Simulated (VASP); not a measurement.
Highest phonon frequency on the path of SiC (zinc blende) against the volume, from finite displacements in a 3×3×3 supercell. Level of theory: PBE GGA, VASP's PBE PAW potentials (set 64) (plane waves; VASP 6.6.1). The long-range dipole term is left out, so there is no LO-TO splitting near Γ. The supercell is small, so branches between its commensurate points are interpolated roughly. Fit ln ω as a straight line in ln V.

```csv
V (Å³/atom),ln(ω/cm⁻¹)
10.499,6.7625
10.709,6.7407
10.919,6.7193
11.129,6.6981
```

Fit the rows as the text says and predict the value at 10.289.

The slope is -1.10, a Grüneisen parameter of 1.10 for this mode. The line misses the rows by up to 0.0001 and gives 6.7849 at 10.289. The run gave 6.7845, -0.0004 from the line.

Runs of the series that failed, ran out of time, didn't relax or are held back are left out.

The compound is SiC in the zinc blende structure.
